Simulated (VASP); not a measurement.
Here is the system:

```
CELL_PARAMETERS angstrom
      0.00000     2.44817     2.44817
      2.44817     0.00000     2.44817
      2.44817     2.44817     0.00000
ATOMIC_POSITIONS crystal
  Y  0.00000 0.00000 0.00000
  N  0.50000 0.50000 0.50000
```

Computed with r2SCAN meta-GGA, VASP's PBE PAW potentials (set 64) (plane waves; VASP 6.6.1). Run with 600 eV cut-off, 8×8×8 Γ-centred mesh, Gaussian smearing of 0.050 eV, potentials Y_sv N.

Stress in GPa, positive for a compressed cell; the cube axes lie along x, y and z, and the ions stay on their sites.

```json
[
 {"strain": "none", "σxx": "0.05", "σyy": "0.05", "σzz": "0.05"},
 {"strain": "εxx = +0.5 %, εyy = +0.5 %, εzz = +0.5 %", "σxx": "-2.42", "σyy": "-2.42", "σzz": "-2.42"},
 {"strain": "εyy = -1.0 %, εzz = -1.0 %", "σxx": "1.84", "σyy": "4.57", "σzz": "4.57"},
 {"strain": "εxx = +1.5 %", "σxx": "-4.53", "σyy": "-1.22", "σzz": "-1.22"},
 {"strain": "εyy = +1.5 %, εzz = +1.5 %", "σxx": "-2.50", "σyy": "-5.70", "σzz": "-5.70"}
]
```

### Question
Fit C11 and C12 to these rows, and predict the stress for εxx = -2.0 %, εyy = -2.0 %, εzz = -2.0 %.

### Answer
Least squares on Δσ_i = −C11 ε_i − C12 (ε_j + ε_k) over all components shown gives C11 = 315 GPa and C12 = 87 GPa, and so σxx, σyy, σzz = 9.83, 9.83, 9.83 GPa. The run gave 11.76, 11.76, 11.76 GPa; the difference holds the non-linear terms and numerical noise.

Left out are shears, moved atoms, failed runs and, from the fit, strains over 2.5 %.

The compound is YN in the rock salt structure.
